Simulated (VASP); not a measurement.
Given:

```yaml
crystal:
  lattice:
    - [0.00000, 2.25225, 2.25081]
    - [2.21533, 0.00000, 2.25081]
    - [2.21533, 2.25225, 0.00000]
  atoms:
    - { symbol: Nb, position: [0.00000, 0.00000, 0.00000] }
    - { symbol: N, position: [0.48557, 0.51443, 0.51443] }
```

Computed with PBE GGA, VASP's PBE PAW potentials (set 64) (plane waves; VASP). Settings: 520 eV cut-off, 13×13×13 Γ-centred mesh, first-order Methfessel-Paxton smearing of 0.10 eV, potentials Nb_sv N.

Problem. Estimate the energy per atom (σ→0), pressure, band gap (on the k-mesh) with the smallest direct gap where there is one.

Solution. 
| Quantity | Value |
|---|---|
| band gap (on the k-mesh) | none (metal, semimetal or under 0.01 eV) |
| energy per atom (σ→0) | -10.245 eV/atom |
| pressure | -10.78 GPa |

Total energies compare only between runs with the same potentials, cut-off and functional.

The compound is NbN in the rock salt structure, the cubic δ form, which competes with hexagonal ones. The cell was not relaxed at this level, atoms are displaced from their ideal sites. VASP warned that the highest band is occupied, so more bands are needed.
